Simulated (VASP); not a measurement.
All values below come from revPBE GGA, VASP's PBE PAW potentials (set 64) (plane waves; VASP 6.6.1).

A VASP calculation is set up with these files.

### KPOINTS
```
Automatic mesh
0
Gamma
8 8 8
0 0 0
```

INCAR:
```
! general
SYSTEM  = EuS
PREC    = Accurate
ENCUT   = 520   ! plane-wave cut-off (eV)
LREAL   = .FALSE.
LASPH   = .TRUE.

! electronic loop
EDIFF   = 1E-7   ! SCF stop (eV)
NELM    = 100
ALGO    = Normal
LMAXMIX = 6   ! l cut-off of mixed one-centre charges

! smearing
ISMEAR  = 0   ! Gaussian
SIGMA   = 0.05

! functional
GGA     = RE   ! revPBE

! ions
ISIF    = 2   ! forces and stress, cell fixed

! output
LWAVE   = .FALSE.
LCHARG  = .FALSE.
```

**POSCAR**
```
EuS
1
    0.0000000000     2.9961208879     2.9961208879
    2.9961208879     0.0000000000     2.9961208879
    2.9961208879     2.9961208879     0.0000000000
Eu S
1 1
Direct
  0.0000000000   0.0000000000   0.0000000000
  0.5000000000   0.5000000000   0.5000000000
```

POTCAR, in this order: Eu_2 S (PBE.64 set). Program: vasp_std.

Output of the run:

### OUTCAR
```
 ion  position               nearest neighbor table
   1  0.000  0.000  0.000-   2 3.00   2 3.00   2 3.00   2 3.00   2 3.00   2 3.00
   2  0.500  0.500  0.500-   1 3.00   1 3.00   1 3.00   1 3.00   1 3.00   1 3.00
  LATTYP: Found a face centered cubic cell.
 ALAT       =     5.9922417758
 Subroutine PRICEL returns:
 Original cell was already a primitive cell.
 Subroutine GETGRP returns: Found 48 space group operations
The static configuration has the point symmetry O_h .
The dynamic configuration has the point symmetry O_h .
 Subroutine INISYM returns: Found 48 space group operations
 Subroutine IBZKPT returns following result:
 Found     29 irreducible k-points:

 Following reciprocal coordinates:
            Coordinates               Weight
  0.000000  0.000000  0.000000      1.000000
  0.125000  0.000000  0.000000      8.000000
  0.250000  0.000000  0.000000      8.000000
  0.375000  0.000000  0.000000      8.000000
  0.500000  0.000000  0.000000      4.000000
  0.125000  0.125000  0.000000      6.000000
  0.250000  0.125000  0.000000     24.000000
  0.375000  0.125000  0.000000     24.000000
  0.500000  0.125000  0.000000     24.000000
...
```

**OSZICAR**
```
       N       E                     dE             d eps       ncg     rms          rms(c)
DAV:   1     0.770810926885E+02    0.77081E+02   -0.58927E+03   638   0.112E+03
DAV:   2    -0.326483714639E+01   -0.80346E+02   -0.76546E+02   936   0.310E+02
DAV:   3    -0.102103333415E+02   -0.69455E+01   -0.67890E+01  1035   0.667E+01
DAV:   4    -0.103347937149E+02   -0.12446E+00   -0.12428E+00  1017   0.791E+00
DAV:   5    -0.103367144703E+02   -0.19208E-02   -0.19199E-02  1061   0.989E-01    0.121E+01
DAV:   6    -0.100217928661E+02    0.31492E+00   -0.95380E-01  1028   0.568E+00    0.869E+00
DAV:   7    -0.100451499608E+02   -0.23357E-01   -0.18626E-01  1092   0.289E+00    0.325E+00
DAV:   8    -0.100543140710E+02   -0.91641E-02   -0.23124E-02   805   0.109E+00    0.135E-01
DAV:   9    -0.100552980005E+02   -0.98393E-03   -0.17007E-03   973   0.401E-01    0.172E-01
DAV:  10    -0.100559895743E+02   -0.69157E-03   -0.15004E-03   810   0.251E-01    0.987E-02
DAV:  11    -0.100559577430E+02    0.31831E-04   -0.28325E-04   945   0.111E-01    0.131E-02
DAV:  12    -0.100559598294E+02   -0.20864E-05   -0.10523E-05   899   0.284E-02    0.759E-03
DAV:  13    -0.100559603139E+02   -0.48451E-06   -0.13979E-06   968   0.988E-03    0.223E-03
DAV:  14    -0.100559604978E+02   -0.18390E-06   -0.42404E-07  1116   0.435E-03    0.641E-04
DAV:  15    -0.100559604821E+02    0.15720E-07   -0.30880E-08   552   0.151E-03
   1 F= -.10055960E+02 E0= -.10055960E+02  d E =-.184531E-13
```

### OUTCAR
```
------------------------ aborting loop because EDIFF is reached ----------------------------------------
  FORCE on cell =-STRESS in cart. coord.  units (eV):
  Direction    XX          YY          ZZ          XY          YZ          ZX
  --------------------------------------------------------------------------------------
  Total       -0.4917001     -0.4917001     -0.4917001      0.0000000      0.0000000     -0.0000000
  in kB      -14.6454564    -14.6454564    -14.6454564      0.0000000      0.0000000     -0.0000000
  external PRESSURE =     -14.6454564 kB  Pullay stress =       0.0000000 kB
  volume of cell :       53.79
      direct lattice vectors                 reciprocal lattice vectors
     0.000000000  2.996120888  2.996120888    -0.166882452  0.166882452  0.166882452
     2.996120888  0.000000000  2.996120888     0.166882452 -0.166882452  0.166882452
     2.996120888  2.996120888  0.000000000     0.166882452  0.166882452 -0.166882452
  FREE ENERGIE OF THE ION-ELECTRON SYSTEM (eV)
  ---------------------------------------------------
  free  energy   TOTEN  =       -10.0559604821 eV

  energy  without entropy=      -10.0559604821  energy(sigma->0) =      -10.05596048
```
(Selected blocks of OUTCAR.)

**OUTCAR**
```
 val. band max:        1.6732682861   @ k =   0.0000   0.0000   0.0000

 cond. band min:       3.9234822709   @ k =   0.5000   0.5000   0.0000


 Fermi energy:         1.9126200943

 k-point     1 :       0.0000    0.0000    0.0000
  band No.  band energies     occupation
      1     -14.5774      2.00000
      2     -14.5774      2.00000
      3     -14.5774      2.00000
      4      -9.2145      2.00000
      5       1.6733      2.00000
      6       1.6733      2.00000
      7       1.6733      2.00000
      8       5.4217      0.00000
      9       5.8516      0.00000
     10       5.8516      0.00000
     11       5.8516      0.00000

 k-point     2 :       0.1250    0.0000    0.0000
  band No.  band energies     occupation
      1     -14.6409      2.00000
      2     -14.5812      2.00000
      3     -14.5812      2.00000
      4      -9.0892      2.00000
      5       1.1069      2.00000
      6       1.4363      2.00000
      7       1.4363      2.00000
      8       5.7803      0.00000
      9       6.1116      0.00000
     10       6.1116      0.00000
     11       6.2295      0.00000

 k-point     3 :       0.2500    0.0000    0.0000
  band No.  band energies     occupation
      1     -14.7857      2.00000
      2     -14.5903      2.00000
      3     -14.5903      2.00000
      4      -8.7866      2.00000
      5       0.1148      2.00000
      6       0.9729      2.00000
      7       0.9729      2.00000
      8       6.0176      0.00000
      9       6.8228      0.00000
     10       6.8228      0.00000
     11       7.5940      0.00000

 k-point     4 :       0.3750    0.0000    0.0000
  band No.  band energies     occupation
      1     -14.9204      2.00000
      2     -14.5994      2.00000
      3     -14.5994      2.00000
      4      -8.4793      2.00000
      5      -0.6587      2.00000
      6       0.6020      2.00000
      7       0.6020      2.00000
      8       6.6179      0.00000
      9       7.8490      0.00000
...
```

The 4f electrons are frozen in the core of the lanthanide potential, so 4f levels, which can set the real gap, and their magnetism are missing.

The compound is EuS in the rock salt structure. This cell is one point of a volume scan, at 1.03 of the reference volume.
